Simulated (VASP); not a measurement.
```
BN
1.0
    4.22539     0.00000     0.00000
    0.00000     4.42552     0.00000
    0.00000     0.00000    25.25017
B N
16 16
Cartesian
  0.00000   4.05673  17.09646
  2.11270   2.58155  17.09646
  0.00000   1.84397  15.81893
  2.11270   0.36879  15.81893
  0.00000   4.05673  14.54140
  2.11270   2.58155  14.54140
  0.00000   1.84397  13.26387
  2.11270   0.36879  13.26387
  0.00000   4.05673  11.98631
  2.11270   2.58155  11.98631
  0.00000   1.84397  10.70878
  2.11270   0.36879  10.70878
  0.00000   4.05673   9.43124
  2.11270   2.58155   9.43124
  0.00000   1.84397   8.15371
  2.11270   0.36879   8.15371
  1.58452   4.05673  17.09646
  3.69722   2.58155  17.09646
  1.58452   1.84397  15.81893
  3.69722   0.36879  15.81893
  1.58452   4.05673  14.54140
  3.69722   2.58155  14.54140
  1.58452   1.84397  13.26387
  3.69722   0.36879  13.26387
  1.58452   4.05673  11.98631
  3.69722   2.58155  11.98631
  1.58452   1.84397  10.70878
  3.69722   0.36879  10.70878
  1.58452   4.05673   9.43124
  3.69722   2.58155   9.43124
  1.58452   1.84397   8.15371
  3.69722   0.36879   8.15371
```

Computed with PBE GGA, VASP's PBE PAW potentials (set 64) (plane waves; VASP). Run with PREC = Normal, LREAL = Auto, EDIFF = 1E-5, 450 eV cut-off, 5×5×1 Γ-centred mesh, Gaussian smearing of 0.050 eV, potentials B N.

The cell is held fixed, and only the ions move.

Task: The ions are relaxed. Predict the relaxed structure.

Result: 
```
BN
1.0
    4.22539     0.00000     0.00000
    0.00000     4.42552     0.00000
    0.00000     0.00000    25.25017
B N
16 16
Cartesian
  0.10196   3.89290  16.88524
  2.21465   2.74538  16.88524
  4.21920   1.83596  15.87526
  2.10650   0.37680  15.87526
  0.00267   4.05294  14.53228
  2.11536   2.58534  14.53228
  4.22376   1.84379  13.26689
  2.11106   0.36897  13.26689
  4.22376   4.05655  11.98328
  2.11106   2.58173  11.98328
  0.00267   1.84018  10.71789
  2.11536   0.37258  10.71789
  4.21920   4.04873   9.37491
  2.10650   2.58956   9.37491
  0.10196   1.68014   8.36493
  2.21465   0.53262   8.36493
  1.50545   4.00324  17.05624
  3.61814   2.63504  17.05624
  1.57176   1.82974  15.85891
  3.68446   0.38302  15.85891
  1.58285   4.06131  14.53701
  3.69555   2.57698  14.53701
  1.58123   1.84364  13.26817
  3.69392   0.36912  13.26817
  1.58123   4.05640  11.98201
  3.69392   2.58188  11.98201
  1.58285   1.84855  10.71316
  3.69555   0.36421  10.71316
  1.57176   4.04250   9.39126
  3.68446   2.59578   9.39126
  1.50545   1.79048   8.19393
  3.61814   0.42228   8.19393
```

Task: How much energy does the relaxation gain?

Result: The energy (σ→0) changes by -131.5 meV/atom, in 21 ionic steps.

```tsv
step	E(σ→0) (eV)	max force (eV/Å)	pressure (GPa)	volume (Å³)
1	-269.4218	5.630	-4.89	472.17
2	-271.5082	6.866	0.42	472.17
3	-272.8696	2.269	-2.26	472.17
4	-273.1550	2.825	-0.08	472.17
5	-273.4712	0.963	-1.25	472.17
6	-273.5758	0.499	-0.47	472.17
7	-273.5886	0.314	-0.68	472.17
8	-273.6054	0.231	-0.54	472.17
9	-273.6065	0.167	-0.57	472.17
10	-273.6128	0.138	-0.39	472.17
11	-273.6128	0.124	-0.41	472.17
12	-273.6196	0.088	-0.23	472.17
13	-273.6211	0.135	-0.09	472.17
14	-273.6261	0.080	0.02	472.17
15	-273.6272	0.087	0.09	472.17
16	-273.6272	0.093	0.11	472.17
17	-273.6298	0.044	0.17	472.17
18	-273.6298	0.058	0.18	472.17
19	-273.6306	0.036	0.23	472.17
20	-273.6306	0.036	0.23	472.17
21	-273.6308	0.018	0.26	472.17
```

The cell is a thin slab with vacuum, built from BN (wurtzite, a metastable high-pressure form): (110) face. The pressure is averaged over the whole cell, vacuum included, and carries the Pulay stress of the finite cut-off, so its small final values don't measure the strain in the slab.
